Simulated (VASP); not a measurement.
All values below come from PBEsol GGA, VASP's PBE PAW potentials (set 64) (plane waves; VASP).

Input for VASP

INCAR:
```
! general
SYSTEM  = Al2Cu
PREC    = Accurate
ENCUT   = 400   ! plane-wave cut-off (eV)
LREAL   = .False.   ! projection in real space or not
LASPH   = .True.   ! aspherical one-centre terms

! electronic loop
EDIFF   = 1E-6   ! SCF stop (eV)
NELM    = 100   ! most electronic steps
ALGO    = Normal   ! blocked Davidson
LMAXMIX = 4   ! l cut-off of mixed one-centre charges

! smearing
ISMEAR  = 1   ! Methfessel-Paxton
SIGMA   = 0.1   ! width (eV)

! functional
GGA     = PS   ! PBEsol

! ions
IBRION  = 2   ! conjugate gradients
NSW     = 60
ISIF    = 3   ! ions, shape and volume
EDIFFG  = -0.02

! output
LWAVE   = .False.
LCHARG  = .False.
```

### POSCAR
```
Al2Cu
1.0
 -3.0348920299   3.0348920299   2.3511257013
  3.0348920299  -3.0348920299   2.3511257013
  3.0348920299   3.0348920299  -2.3511257013
Al Cu
4 2
Cart
  0.9545102556   3.9894022855   0.0000000002
  2.0803817740   0.9545102559   0.0000000000
  0.9545102559   2.0803817740   2.3511257013
  2.0803817743  -0.9545102556   2.3511257011
  0.0000000000   0.0000000000   3.5266885519
  0.0000000000   0.0000000000   1.1755628506
```

File KPOINTS:
```
Automatic mesh
0
Gamma
8 8 8
0 0 0
```

POTCAR, in this order: Al Cu (PBE.64 set). Program: vasp_std.

Task: What does the run give for the energy per atom (σ→0), volume per atom, band gap (on the k-mesh)?

Result: 
The energy per atom (σ→0) comes out as -4.333 eV/atom and the band gap (on the k-mesh) comes out as none (metal, semimetal or under 0.01 eV). The volume per atom is 14.44 Å^3/atom.

### OSZICAR
```
...
       N       E                     dE             d eps       ncg     rms          rms(c)
DAV:   1    -0.259968064892E+02   -0.74594E-03   -0.16100E-02  3636   0.189E+00    0.175E-01
DAV:   2    -0.259968040123E+02    0.24769E-05   -0.71648E-03  3636   0.236E+00    0.133E-01
DAV:   3    -0.259963878921E+02    0.41612E-03   -0.23031E-03  3511   0.137E+00    0.336E-02
DAV:   4    -0.259963750407E+02    0.12851E-04   -0.10109E-04  3364   0.836E-02    0.147E-02
DAV:   5    -0.259963718656E+02    0.31751E-05   -0.16091E-05  3838   0.981E-02    0.398E-03
DAV:   6    -0.259963717669E+02    0.98645E-07   -0.93614E-07  1474   0.115E-02
   5 F= -.25996372E+02 E0= -.25995991E+02  d E =-.909025E-03
```

The compound is Al2Cu in the sg140 structure. This run relaxes it. Symmetry was kept, so distortions that lower it aren't found. The start is the result of an earlier pass.
